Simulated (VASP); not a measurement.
OSZICAR of a VASP run on AuAl₂ (fluorite):

File OSZICAR:
```
       N       E                     dE             d eps       ncg     rms          rms(c)
DAV:   1     0.587244230766E+02    0.58724E+02   -0.71087E+03   728   0.117E+03
DAV:   2    -0.129173275210E+02   -0.71642E+02   -0.66503E+02   812   0.200E+02
DAV:   3    -0.148621941150E+02   -0.19449E+01   -0.19163E+01   852   0.334E+01
DAV:   4    -0.148787019448E+02   -0.16508E-01   -0.16489E-01   820   0.357E+00
DAV:   5    -0.148789610629E+02   -0.25912E-03   -0.25911E-03   864   0.473E-01    0.936E+00
DAV:   6    -0.136055794073E+02    0.12734E+01   -0.69419E+00   784   0.295E+01    0.394E+00
DAV:   7    -0.135195579795E+02    0.86021E-01   -0.31226E-01   752   0.669E+00    0.178E+00
DAV:   8    -0.134842451440E+02    0.35313E-01   -0.27768E-02   836   0.123E+00    0.422E-01
DAV:   9    -0.134824916532E+02    0.17535E-02   -0.36916E-03   820   0.710E-01    0.202E-01
DAV:  10    -0.134825532152E+02   -0.61562E-04   -0.17209E-04   784   0.122E-01    0.381E-02
DAV:  11    -0.134825459100E+02    0.73052E-05   -0.10701E-05   832   0.304E-02    0.128E-02
DAV:  12    -0.134825459344E+02   -0.24439E-07   -0.90539E-07   532   0.807E-03
   1 F= -.13482546E+02 E0= -.13482054E+02  d E =-.134825E+02
       N       E                     dE             d eps       ncg     rms          rms(c)
DAV:   1    -0.134843204138E+02   -0.17745E-02   -0.24676E-02   756   0.180E+00    0.271E-01
DAV:   2    -0.134826259864E+02    0.16944E-02   -0.72088E-03   760   0.104E+00    0.840E-02
DAV:   3    -0.134825972772E+02    0.28709E-04   -0.15903E-04   740   0.134E-01    0.445E-02
DAV:   4    -0.134825853453E+02    0.11932E-04   -0.43430E-05   740   0.403E-02    0.765E-03
DAV:   5    -0.134825850221E+02    0.32327E-06   -0.52219E-06   732   0.272E-02
   2 F= -.13482585E+02 E0= -.13482132E+02  d E =-.390877E-04
```

Task: Which electronic solver shows in the log?

Result: It is blocked Davidson (ALGO = Normal, or the opening steps of other solvers). The INCAR had ALGO = Normal.

Task: Can the final energy be trusted as converged?

Result: The run converged. It stopped with EDIFF = 1E-6, NELM = 100, NSW = 60 and EDIFFG = -0.02 after 2 ionic steps (PBEsol GGA, plane waves, VASP's PBE PAW potentials (set 64)).

The compound is AuAl2 in the fluorite structure. This run relaxes it. Symmetry was kept, so distortions that lower it aren't found. The start is an ideal fluorite cell with a cubic lattice constant of 6.0 Å. The electron count is odd and the run is not spin-polarised, which forces a metal.
